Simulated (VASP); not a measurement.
# Cs2Be2SiH5 (a cell with a defect) in VASP: single point with PBE

Aim: the single point of Cs2Be2SiH5 (a cell with a defect) with PBE.

Everything below comes from runs of VASP 6.6.1. Logs are shortened: lines on timing, memory, paths and dates and some standing lists are left out, and cuts for length are marked.

### Step 1. Starting point

The cell holds a defect, 10 atoms: a = 5.015 Å, b = 5.788 Å, c = 7.703 Å, α = 90.28°, β = 107.79°, γ = 91.05°.

The cell was built by a generator and needn't be a form met in nature.

### Step 2. Single point, PBE, collinear spin, zero start

File INCAR:

```
SYSTEM = Cs2Be2SiH5
PREC = Accurate
ENCUT = 520
EDIFF = 1E-6
ISMEAR = -1
SIGMA = 0.1
LREAL = .False.
LASPH = .True.
NELM = 150
ALGO = Fast
ISIF = 2
LWAVE = .False.
LCHARG = .False.
ISPIN = 2
MAGMOM = 0 0 0 0 0 0 0 0 0 0
LORBIT = 11
GGA = PE
NBANDS = 30
NELECT = 32.0
```

File KPOINTS:

```
Automatic mesh
0
Gamma
  4 3 3
  0 0 0
```

File POSCAR:

```
Cs2Be2SiH5
1.0
    5.0147450000     -0.0456910000      0.0092220000
   -0.0532120000      5.7880380000     -0.0318870000
   -2.3678450000     -0.0183900000      7.3299420000
H Cs Si Be
5 2 1 2
Direct
    0.9246410000      0.2563750000      0.6380370000
    0.1188570000      0.7596820000      0.3721840000
    0.3289590000      0.9357720000      0.1705270000
    0.3032780000      0.5292670000      0.1826000000
    0.6992740000      0.0549230000      0.8258720000
    0.1579000000      0.7484860000      0.7489660000
    0.7904390000      0.2280530000      0.2261450000
    0.6725840000      0.4659630000      0.8280370000
    0.7418440000      0.2390100000      0.7532810000
    0.2258800000      0.7500700000      0.2280850000
```

Potentials or basis: VASP PAW PBE potentials, release 64 (H, Cs_sv, Si, Be).

Launch:

```bash
$ cat potpaw_PBE.64/H/POTCAR potpaw_PBE.64/Cs_sv/POTCAR potpaw_PBE.64/Si/POTCAR potpaw_PBE.64/Be/POTCAR > POTCAR
$ mpirun -np 1 vasp_std > vasp.out
```

OUTCAR:

```text
SYSTEM = Cs2Be2SiH5
   PREC = Accurate
   ENCUT = 520
   EDIFF = 1E-6
   ISMEAR = -1
   LREAL = .False.
   LASPH = .True.
   NELM = 150
   ISIF = 2
   ISPIN = 2
   LORBIT = 11
   GGA = PE
   NELECT = 32.0

 ion  position               nearest neighbor table
   1  0.925  0.256  0.638-   9 1.46
   2  0.119  0.760  0.372-  10 1.37
   3  0.329  0.936  0.171-  10 1.32
   4  0.303  0.529  0.183-  10 1.42
   5  0.699  0.055  0.826-   9 1.25
   6  0.158  0.748  0.749-   8 2.99   8 3.12
   7  0.790  0.228  0.226-
   8  0.673  0.466  0.828-   9 1.52   6 2.99   6 3.12
   9  0.742  0.239  0.753-   5 1.25   1 1.46   8 1.52
  10  0.226  0.750  0.228-   3 1.32   2 1.37   4 1.42

  LATTYP: Found a triclinic cell.
 ALAT       =     5.0149616277
 B/A-ratio  =     1.5557742272
 C/A-ratio  =     1.1542202823
 COS(alpha) =     0.0165134095
 COS(beta)  =     0.0183130624
 COS(gamma) =     0.3410426788

  Lattice vectors:

 A1 = (   5.0147450000,  -0.0456910000,   0.0092220000)
 A2 = (   2.6469000000,  -0.0640810000,   7.3391640000)
 A3 = (   0.0532120000,  -5.7880380000,   0.0318870000)

Analysis of symmetry for initial positions (statically):
=====================================================================
 Subroutine PRICEL returns:
 Original cell was already a primitive cell.

 Routine SETGRP: Setting up the symmetry group for a
 triclinic supercell.

 Subroutine GETGRP returns: Found  1 space group operations
 (whereof  1 operations were pure point group operations)
 out of a pool of  2 trial point group operations.

The static configuration has the point symmetry C_1 .

Analysis of symmetry for dynamics (positions and initial velocities):
=====================================================================
 Subroutine PRICEL returns:
 Original cell was already a primitive cell.

 Routine SETGRP: Setting up the symmetry group for a
 triclinic supercell.

 Subroutine GETGRP returns: Found  1 space group operations
 (whereof  1 operations were pure point group operations)
 out of a pool of  2 trial point group operations.

The dynamic configuration has the point symmetry C_1 .
[... 166 lines left out ...]
 Free energy of the ion-electron system (eV)
  ---------------------------------------------------
  ext. energy  EPLUGINS =         0.00000000
  ---------------------------------------------------
  free energy    TOTEN  =       -23.86306873 eV

  energy without entropy =      -23.77724235  energy(sigma->0) =      -23.82015554

 E-fermi :   1.0926     XC(G=0):  -7.3610

 val. band max:        1.0216974529   @ k =  -0.2500   0.3333   0.0000
 cond. band min:       1.1254430273   @ k =   0.0000   0.0000   0.3333
 fundamental gap:      0.1037455744
 Fermi energy:         1.0925669951

 spin component 1

 k-point     1 :       0.0000    0.0000    0.0000
  band No.  band energies     occupation
      1     -21.5071      1.00000
      2     -21.1150      1.00000
      3      -8.6859      1.00000
      4      -8.4609      1.00000
      5      -8.2818      1.00000
      6      -8.1852      1.00000
[... 578 lines left out ...]
     27       6.5635      0.00000
     28       6.8852      0.00000
 Fermi energy:         1.0925669951

 spin component 2

 k-point     1 :       0.0000    0.0000    0.0000
  band No.  band energies     occupation
      1     -21.5071      1.00000
      2     -21.1149      1.00000
      3      -8.6856      1.00000
      4      -8.4609      1.00000
      5      -8.2817      1.00000
      6      -8.1850      1.00000
[... 578 lines left out ...]
     27       6.5635      0.00000
     28       6.8855      0.00000
 [bands above 28 left out]

------------------------ aborting loop because EDIFF is reached ----------------------------------------

  FORCE on cell =-STRESS in cart. coord.  units (eV):
  Direction    XX          YY          ZZ          XY          YZ          ZX
  --------------------------------------------------------------------------------------
  -------------------------------------------------------------------------------------
  Total       11.9692852     27.1708959      9.0963796     -8.1761808      5.2316650     -3.4020600
  in kB       90.0926764    204.5150314     68.4683484    -61.5420218     39.3786840    -25.6072678
  external PRESSURE =     121.0253521 kB  Pullay stress =       0.0000000 kB

 VOLUME and BASIS-vectors are now :
 -----------------------------------------------------------------------------
  energy-cutoff  :      520.00
  volume of cell :      212.86
      direct lattice vectors                 reciprocal lattice vectors
     5.014745000 -0.045691000  0.009222000     0.199313448  0.002187116  0.064391174
    -0.053212000  5.788038000 -0.031887000     0.001572613  0.172789761  0.000941523
    -2.367845000 -0.018390000  7.329942000    -0.000243920  0.000748925  0.136349811

 POSITION                                       TOTAL-FORCE (eV/Angst)
 -----------------------------------------------------------------------------------
      3.11242      1.42993      4.67713        -0.501710     -0.240772      0.268160
     -0.32566      4.38479      2.70496        -0.401875      0.116778     -0.011046
      1.19607      5.39812      1.22315         0.140670      0.745350     -0.441921
      1.06033      3.04620      1.32437        -0.067577      0.161129      0.030067
      1.54822      0.27076      6.05829        -0.707380     -1.742483      0.715237
     -1.02144      4.31128      5.46747        -0.736633      0.982094     -0.276557
      3.41624      1.27970      1.65765         0.147420      0.009725      0.389185
      1.38738      2.65105      6.06081        -4.902028     13.489192      6.188858
      1.92379      1.33565      5.52073         6.998910    -12.256538     -7.114502
      0.55275      4.32692      1.65002         0.030204     -1.264474      0.252519
 -----------------------------------------------------------------------------------
    total drift:                               -0.000055      0.000665     -0.000003

  FREE ENERGIE OF THE ION-ELECTRON SYSTEM (eV)
  ---------------------------------------------------
  free  energy   TOTEN  =       -23.8630687278 eV

  energy  without entropy=      -23.7772423484  energy(sigma->0) =      -23.82015554

 total charge

# of ion       s       p       d       tot
------------------------------------------
    1        0.524   0.006   0.000   0.530
    2        0.583   0.005   0.000   0.589
    3        0.603   0.006   0.000   0.609
    4        0.568   0.005   0.000   0.573
    5        0.579   0.011   0.000   0.590
    6        1.843   4.690   0.099   6.632
    7        1.837   4.715   0.054   6.606
    8        0.937   0.997   0.000   1.935
    9        0.608   1.228   0.000   1.835
   10        0.481   0.731   0.000   1.212
--------------------------------------------------
tot          8.563  12.396   0.153  21.112

 magnetization (x)

# of ion       s       p       d       tot
------------------------------------------
    1        0.000   0.000   0.000   0.000
    2        0.000   0.000   0.000   0.000
    3        0.000  -0.000   0.000   0.000
    4        0.000   0.000   0.000   0.000
    5       -0.000  -0.000   0.000  -0.000
    6        0.000   0.000   0.000   0.000
    7        0.000   0.000   0.000   0.000
    8        0.000   0.001   0.000   0.001
    9        0.000   0.000   0.000   0.000
   10        0.000  -0.000   0.000   0.000
--------------------------------------------------
tot          0.000   0.001   0.000   0.001
```

OSZICAR:

```text
N       E                     dE             d eps       ncg     rms          rms(c)
DAV:   1     0.154274910717E+03    0.15427E+03   -0.11779E+04  2280   0.856E+02
DAV:   2    -0.140414514411E+02   -0.16832E+03   -0.15528E+03  2974   0.157E+02
DAV:   3    -0.314231851773E+02   -0.17382E+02   -0.17253E+02  2880   0.532E+01
DAV:   4    -0.316914473432E+02   -0.26826E+00   -0.26808E+00  2938   0.765E+00
DAV:   5    -0.316943366160E+02   -0.28893E-02   -0.28891E-02  2928   0.821E-01    0.113E+01
RMM:   6    -0.248710883508E+02    0.68232E+01   -0.57363E+00  2406   0.613E+00    0.505E+00
RMM:   7    -0.238673629280E+02    0.10037E+01   -0.32327E+00  2970   0.449E+00    0.169E+00
RMM:   8    -0.238591867484E+02    0.81762E-02   -0.38586E-01  3147   0.210E+00    0.791E-01
RMM:   9    -0.238528530020E+02    0.63337E-02   -0.97481E-02  3220   0.922E-01    0.394E-01
RMM:  10    -0.238619844557E+02   -0.91315E-02   -0.25890E-02  3002   0.567E-01    0.157E-01
RMM:  11    -0.238628021540E+02   -0.81770E-03   -0.50667E-03  3128   0.291E-01    0.758E-02
RMM:  12    -0.238629747843E+02   -0.17263E-03   -0.11864E-03  3239   0.122E-01    0.288E-02
RMM:  13    -0.238630577112E+02   -0.82927E-04   -0.26976E-04  3055   0.616E-02    0.117E-02
RMM:  14    -0.238630661237E+02   -0.84125E-05   -0.61657E-05  3174   0.270E-02    0.599E-03
RMM:  15    -0.238630679520E+02   -0.18283E-05   -0.74683E-06  2930   0.118E-02    0.233E-03
RMM:  16    -0.238630687278E+02   -0.77579E-06   -0.29203E-06  2706   0.692E-03
   1 F= -.23863069E+02 E0= -.23820156E+02  d E =-.858264E-01  mag=     0.0022
```

stdout:

```text
POSCAR found type information on POSCAR H CsSiBe
 POSCAR found :  4 types and      10 ions
 scaLAPACK will be used
 LDA part: xc-table for (Slater+PW92), standard interpolation
 POSCAR, INCAR and KPOINTS ok, starting setup
 FFT: planning ... GRIDC
 FFT: planning ... GRID_SOFT
 FFT: planning ... GRID
 WAVECAR not read
 entering main loop
 the old and the new charge density differ
 old charge density:    31.00000 new   32.00000
    0.113E+01
```

It took 5.8 min on 1 thread of Intel Xeon Platinum 8259CL at 2.50GHz (Skylake/Cascade Lake), shared host; peak memory 0.52 GiB.

Results:

```
Free energy                                           : -23.8631 eV
Largest force                                         : 15.806 eV/Å
Band gap on the k mesh                                : none (metal or under the smearing width)
Net moment                                            : 0.00 μB per cell
Valence electrons inside the program's atomic spheres : H 0.53, 0.59, 0.61, 0.57; Cs 6.63, 6.61; Si 1.94; Be 1.83, 1.21
```

Forces in eV/Å, atoms in the order of the input:
```
H    -0.502  -0.241   0.268
H    -0.402   0.117  -0.011
H     0.141   0.745  -0.442
H    -0.068   0.161   0.030
H    -0.707  -1.742   0.715
Cs   -0.737   0.982  -0.277
Cs    0.147   0.010   0.389
Si   -4.902  13.489   6.189
Be    6.999 -12.257  -7.115
Be    0.030  -1.264   0.253
```

Caveat: the k mesh is coarse (spacing up to 0.36 Å⁻¹), so the values aren't converged; the cell carries a net charge on a neutralising background, which shifts energy and pressure; the cell is charged against a uniform background, so pressure and absolute levels hang on convention.
